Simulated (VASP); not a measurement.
# TmN (Fm-3m) in VASP: notebook

Runs on TmN. Level: PBEsol+U. Tasks: single point.

All numbers are computed with VASP 6.6.1; they aren't measurements. Logs are shortened: lines on timing, memory, paths and dates and some standing lists are left out, and cuts for length are marked.

**1. The structure**

The structure is cubic, space group Fm-3m (No. 225). The conventional cell has a = 4.809 Å, b = 4.809 Å, c = 4.809 Å, α = 90.00°, β = 90.00°, γ = 90.00°. Around Tm (site symmetry m-3m) lie 6 N at 2.40 Å. N (site symmetry m-3m) is surrounded by 6 Tm at 2.40 Å.

The cell comes from a database or a generator and needn't be the stable form of this composition.

**2. Single point, PBEsol+U, collinear spin, typed start**

File INCAR:

```
ALGO = Normal
EDIFF = 1E-6
ENCUT = 520
GGA = PS
ISIF = 2
ISMEAR = 0
ISPIN = 2
LASPH = T
LCHARG = T
LDAU = T
LDAUJ = 0 0
LDAUL = 3 -1
LDAUPRINT = 1
LDAUTYPE = 2
LDAUU = 2 0
LELF = T
LMAXMIX = 6
LORBIT = 11
LREAL = F
LVHAR = T
LWAVE = F
MAGMOM = 2 0
NBANDS = 25
NELM = 150
PREC = Accurate
SIGMA = 0.05
```

File KPOINTS:

```
k-points
0
Gamma
  7 7 7
```

File POSCAR:

```
TmN
1.0
    0.0000000000      2.4044996600      2.4044996600
    2.4044996600      0.0000000000      2.4044996600
    2.4044996600      2.4044996600      0.0000000000
Tm N
1 1
Direct
    0.5000000000      0.5000000000      0.5000000000
    0.0000000000      0.0000000000      0.0000000000
```

Potentials or basis: VASP PAW PBE potentials, release 64 (Tm, N).

The run is started by

```sh
$ cat potpaw_PBE.64/Tm/POTCAR potpaw_PBE.64/N/POTCAR > POTCAR
$ mpirun -np 1 vasp_std > vasp.out
```

OUTCAR:

```text
EDIFF = 1E-6
   ENCUT = 520
   GGA = PS
   ISIF = 2
   ISMEAR = 0
   ISPIN = 2
   LASPH = T
   LORBIT = 11
   LREAL = F
   NELM = 150
   PREC = Accurate

 ion  position               nearest neighbor table
   1  0.500  0.500  0.500-   2 2.40   2 2.40   2 2.40   2 2.40   2 2.40   2 2.40
   2  0.000  0.000  0.000-   1 2.40   1 2.40   1 2.40   1 2.40   1 2.40   1 2.40

  LATTYP: Found a face centered cubic cell.
 ALAT       =     4.8089993200

  Lattice vectors:

 A1 = (   0.0000000000,   2.4044996600,   2.4044996600)
 A2 = (   2.4044996600,   0.0000000000,   2.4044996600)
 A3 = (   2.4044996600,   2.4044996600,   0.0000000000)

Analysis of symmetry for initial positions (statically):
=====================================================================
 Subroutine PRICEL returns:
 Original cell was already a primitive cell.

 Routine SETGRP: Setting up the symmetry group for a
 face centered cubic supercell.

 Subroutine GETGRP returns: Found 48 space group operations
 (whereof 48 operations were pure point group operations)
 out of a pool of 48 trial point group operations.

The static configuration has the point symmetry O_h .

Analysis of symmetry for dynamics (positions and initial velocities):
=====================================================================
 Subroutine PRICEL returns:
 Original cell was already a primitive cell.

 Routine SETGRP: Setting up the symmetry group for a
 face centered cubic supercell.

 Subroutine GETGRP returns: Found 48 space group operations
 (whereof 48 operations were pure point group operations)
 out of a pool of 48 trial point group operations.

The dynamic configuration has the point symmetry O_h .

Analysis of structural, dynamic, and magnetic symmetry:
=====================================================================
 Subroutine PRICEL returns:
 Original cell was already a primitive cell.

 Routine SETGRP: Setting up the symmetry group for a
 face centered cubic supercell.

 Subroutine GETGRP returns: Found 48 space group operations
 (whereof 48 operations were pure point group operations)
 out of a pool of 48 trial point group operations.

The overall configuration has the point symmetry O_h .

 Subroutine INISYM returns: Found 48 space group operations
 (whereof 48 operations are pure point group operations),
 and found     1 'primitive' translations

----------------------------------------------------------------------------------------

                                     Primitive cell

  volume of cell :      27.8038

  direct lattice vectors                    reciprocal lattice vectors
     0.000000000  2.404499660  2.404499660    -0.207943469  0.207943469  0.207943469
     2.404499660  0.000000000  2.404499660     0.207943469 -0.207943469  0.207943469
     2.404499660  2.404499660  0.000000000     0.207943469  0.207943469 -0.207943469

  length of vectors
     3.400476030  3.400476030  3.400476030     0.360168653  0.360168653  0.360168653

  position of ions in fractional coordinates (direct lattice)
[... 124 lines left out ...]
  0.0000  0.9949  0.0000 -0.0000  0.0000  0.0000 -0.0000
  0.0015  0.0000  0.9973  0.0000 -0.0000 -0.0000  0.0000
  0.0000 -0.0000  0.0000  0.9992 -0.0000 -0.0000 -0.0000
 -0.0000  0.0000 -0.0000 -0.0000  0.9973  0.0000 -0.0015
 -0.0000  0.0000 -0.0000 -0.0000  0.0000  0.9962  0.0000
 -0.0000 -0.0000  0.0000 -0.0000 -0.0015  0.0000  0.9981

spin component  2

  0.8542  0.0000 -0.1029  0.0000 -0.0000 -0.0000 -0.0000
  0.0000  0.0033 -0.0000  0.0000 -0.0000  0.0000  0.0000
 -0.1029 -0.0000  0.9074  0.0000 -0.0000  0.0000  0.0000
  0.0000  0.0000  0.0000  0.7745 -0.0000 -0.0000 -0.0000
 -0.0000 -0.0000 -0.0000 -0.0000  0.9074  0.0000  0.1029
 -0.0000  0.0000  0.0000 -0.0000  0.0000  0.9871  0.0000
 -0.0000  0.0000  0.0000 -0.0000  0.1029  0.0000  0.8542

 occupancies and eigenvectors

  o =  0.0033  v =  0.0000  0.0000  0.0000  0.0000  0.0000  0.0000  0.0000  0.0000  1.0000 -0.0000  0.0000 -0.0000 -0.0000  0.0000      0.0000  0.0000  0.0000  0.0000  0.0000  0.0000  0.0000  0.0000  0.0000  0.0000  0.0000  0.0000  0.0000  0.0000
  o =  0.7745  v =  0.0000  0.0000  0.0000  0.0000  0.0000  0.0000  0.0000  0.0000  0.0000 -0.0000 -1.0000  0.0008 -0.0000 -0.0010      0.0000  0.0000  0.0000  0.0000  0.0000  0.0000  0.0000  0.0000  0.0000  0.0000  0.0000  0.0000  0.0000  0.0000
  o =  0.7745  v =  0.0000  0.0000  0.0000  0.0000  0.0000  0.0000  0.0000 -0.7906  0.0000 -0.6124  0.0000 -0.0000 -0.0000 -0.0000      0.0000  0.0000  0.0000  0.0000  0.0000  0.0000  0.0000  0.0000  0.0000  0.0000  0.0000  0.0000  0.0000  0.0000
  o =  0.7745  v =  0.0000  0.0000  0.0000  0.0000  0.0000  0.0000  0.0000  0.0000  0.0000  0.0000  0.0013  0.6124 -0.0000 -0.7906      0.0000  0.0000  0.0000  0.0000  0.0000  0.0000  0.0000  0.0000  0.0000  0.0000  0.0000  0.0000  0.0000  0.0000
  o =  0.9871  v =  0.0000  0.0000  0.0000  0.0000  0.0000  0.0000  0.0000  0.0000  0.0000 -0.0000 -0.0000 -0.0649  0.9966 -0.0502      0.0000  0.0000  0.0000  0.0000  0.0000  0.0000  0.0000  0.0000  0.0000  0.0000  0.0000  0.0000  0.0000  0.0000
  o =  0.9871  v =  0.0000  0.0000  0.0000  0.0000  0.0000  0.0000  0.0000 -0.6124  0.0000  0.7906 -0.0000  0.0000  0.0000  0.0000      0.0000  0.0000  0.0000  0.0000  0.0000  0.0000  0.0000  0.0000  0.0000  0.0000  0.0000  0.0000  0.0000  0.0000
  o =  0.9871  v =  0.0000  0.0000  0.0000  0.0000  0.0000  0.0000  0.0000  0.0000  0.0000 -0.0000 -0.0000  0.7879  0.0820  0.6103      0.0000  0.0000  0.0000  0.0000  0.0000  0.0000  0.0000  0.0000  0.0000  0.0000  0.0000  0.0000  0.0000  0.0000
  o =  0.9949  v =  0.0000  1.0000 -0.0000  0.0000 -0.0000  0.0000 -0.0000  0.0000  0.0000  0.0000  0.0000  0.0000  0.0000  0.0000      0.0000  0.0000  0.0000  0.0000  0.0000  0.0000  0.0000  0.0000  0.0000  0.0000  0.0000  0.0000  0.0000  0.0000
  o =  0.9962  v = -0.0001 -0.0000  0.0001  0.0000 -0.1301  0.9864 -0.1008  0.0000  0.0000  0.0000  0.0000  0.0000  0.0000  0.0000      0.0000  0.0000  0.0000  0.0000  0.0000  0.0000  0.0000  0.0000  0.0000  0.0000  0.0000  0.0000  0.0000  0.0000
  o =  0.9962  v =  0.0006  0.0000 -0.0007 -0.0000  0.7798  0.1646  0.6040  0.0000  0.0000  0.0000  0.0000  0.0000  0.0000  0.0000      0.0000  0.0000  0.0000  0.0000  0.0000  0.0000  0.0000  0.0000  0.0000  0.0000  0.0000  0.0000  0.0000  0.0000
  o =  0.9962  v = -0.6124  0.0000  0.7906  0.0000  0.0008 -0.0000  0.0006  0.0000  0.0000  0.0000  0.0000  0.0000  0.0000  0.0000      0.0000  0.0000  0.0000  0.0000  0.0000  0.0000  0.0000  0.0000  0.0000  0.0000  0.0000  0.0000  0.0000  0.0000
  o =  0.9992  v = -0.0000 -0.0000 -0.0000  1.0000 -0.0040 -0.0000  0.0052  0.0000  0.0000  0.0000  0.0000  0.0000  0.0000  0.0000      0.0000  0.0000  0.0000  0.0000  0.0000  0.0000  0.0000  0.0000  0.0000  0.0000  0.0000  0.0000  0.0000  0.0000
  o =  0.9992  v = -0.0000 -0.0000  0.0000 -0.0066 -0.6124 -0.0000  0.7906  0.0000  0.0000  0.0000  0.0000  0.0000  0.0000  0.0000      0.0000  0.0000  0.0000  0.0000  0.0000  0.0000  0.0000  0.0000  0.0000  0.0000  0.0000  0.0000  0.0000  0.0000
  o =  0.9992  v =  0.7906  0.0000  0.6124  0.0000  0.0000 -0.0000 -0.0000  0.0000  0.0000  0.0000  0.0000  0.0000  0.0000  0.0000      0.0000  0.0000  0.0000  0.0000  0.0000  0.0000  0.0000  0.0000  0.0000  0.0000  0.0000  0.0000  0.0000  0.0000

 number of electron      27.9999998 magnetization       1.9068693

 Free energy of the ion-electron system (eV)
  ---------------------------------------------------
  ext. energy  EPLUGINS =         0.00000000
  ---------------------------------------------------
  free energy    TOTEN  =       -15.24102141 eV

  energy without entropy =      -15.23559120  energy(sigma->0) =      -15.23830631

 E-fermi :   2.8345     XC(G=0): -12.3893

 val. band max:        2.8319972491   @ k =  -0.2857   0.1429   0.0000
 cond. band min:       2.8659297408   @ k =   0.4286   0.2857   0.0000
 fundamental gap:      0.0339324917
 Fermi energy:         2.8345353377

 spin component 1

 k-point     1 :       0.0000    0.0000    0.0000
  band No.  band energies     occupation
      1     -46.6523      1.00000
      2     -19.3294      1.00000
      3     -19.3294      1.00000
      4     -19.3294      1.00000
      5     -10.5104      1.00000
      6      -0.3366      1.00000
[... 549 lines left out ...]
     24      20.2846      0.00000
     25      23.9874      0.00000
 Fermi energy:         2.8345353377

 spin component 2

 k-point     1 :       0.0000    0.0000    0.0000
  band No.  band energies     occupation
      1     -45.9158      1.00000
      2     -18.8048      1.00000
      3     -18.8048      1.00000
      4     -18.8048      1.00000
      5     -10.2822      1.00000
      6       1.6518      1.00000
[... 549 lines left out ...]
     24      20.4829      0.00000
     25      24.1756      0.00000

------------------------ aborting loop because EDIFF is reached ----------------------------------------

  FORCE on cell =-STRESS in cart. coord.  units (eV):
  Direction    XX          YY          ZZ          XY          YZ          ZX
  --------------------------------------------------------------------------------------
  -------------------------------------------------------------------------------------
  Total       -0.6591782     -0.6591782     -0.6591782      0.0000000      0.0000000      0.0000000
  in kB      -37.9847476    -37.9847476    -37.9847476      0.0000000      0.0000000      0.0000000
  external PRESSURE =     -37.9847476 kB  Pullay stress =       0.0000000 kB

 VOLUME and BASIS-vectors are now :
 -----------------------------------------------------------------------------
  energy-cutoff  :      520.00
  volume of cell :       27.80
      direct lattice vectors                 reciprocal lattice vectors
     0.000000000  2.404499660  2.404499660    -0.207943469  0.207943469  0.207943469
     2.404499660  0.000000000  2.404499660     0.207943469 -0.207943469  0.207943469
     2.404499660  2.404499660  0.000000000     0.207943469  0.207943469 -0.207943469

 POSITION                                       TOTAL-FORCE (eV/Angst)
 -----------------------------------------------------------------------------------
      2.40450      2.40450      2.40450        -0.000000      0.000000     -0.000000
      0.00000      0.00000      0.00000         0.000000     -0.000000      0.000000
 -----------------------------------------------------------------------------------
    total drift:                                0.000000      0.000000      0.000000

  FREE ENERGIE OF THE ION-ELECTRON SYSTEM (eV)
  ---------------------------------------------------
  free  energy   TOTEN  =       -15.2410214128 eV

  energy  without entropy=      -15.2355911981  energy(sigma->0) =      -15.23830631

 total charge

# of ion       s       p       d       f       tot
--------------------------------------------------
    1        2.142   6.082   0.628  12.257  21.109
    2        1.245   2.382   0.000   0.000   3.627
--------------------------------------------------
tot          3.386   8.464   0.628  12.257  24.736

 magnetization (x)

# of ion       s       p       d       f       tot
--------------------------------------------------
    1        0.002  -0.007   0.020   1.691   1.707
    2        0.004   0.120   0.000   0.000   0.124
--------------------------------------------------
tot          0.006   0.113   0.020   1.691   1.831
```

It took 50 s on 1 thread of Intel Xeon 6975P-C (Granite Rapids), shared host; peak memory 0.2 GiB.

Results:

| Property | Result |
| --- | --- |
| Free energy | -15.2410 eV |
| Pressure | -3.8 GPa |
| Band gap on the k mesh | none (metal or under the smearing width) |
| Net moment | 1.91 μB per cell |
| Site moments | Tm +1.71; N +0.12 μB |
| Valence electrons inside the program's atomic spheres | Tm 21.11; N 3.63 |

Levels at points of the mesh, in eV from the Fermi level:
Spin up:
| k point | band 11 | band 12 | band 13 | band 14 | band 15 | band 16 | band 17 | band 18 | band 19 | band 20 |
| --- | --- | --- | --- | --- | --- | --- | --- | --- | --- | --- |
| (0.00, 0.00, 0.00) | -1.90 | -1.90 | 0.50 | 0.50 | 0.50 | 3.91 | 3.91 | 3.91 | 4.00 | 6.31 |
Spin down:
| k point | band 9 | band 10 | band 11 | band 12 | band 13 | band 14 | band 15 | band 16 |
| --- | --- | --- | --- | --- | --- | --- | --- | --- |
| (0.00, 0.00, 0.00) | -0.98 | -0.98 | -0.98 | 1.26 | 1.30 | 1.30 | 1.30 | 4.09 |

Eigenvalues of the final occupation matrices:
| site | spin | trace | eigenvalues |
| --- | --- | --- | --- |
| site 1 f | 1 | 6.98 | 0.99 1.00 1.00 1.00 1.00 1.00 1.00 |
| site 1 f | 2 | 5.29 | 0.00 0.77 0.77 0.77 0.99 0.99 0.99 |

Caveat: the magnetic or orbital state may not be the lowest; the PAW data sets were made with another functional, which shifts forces and pressure a little; spin-orbit coupling is left out, which moves the levels of the heavy elements.

[end of part 1 of 2]
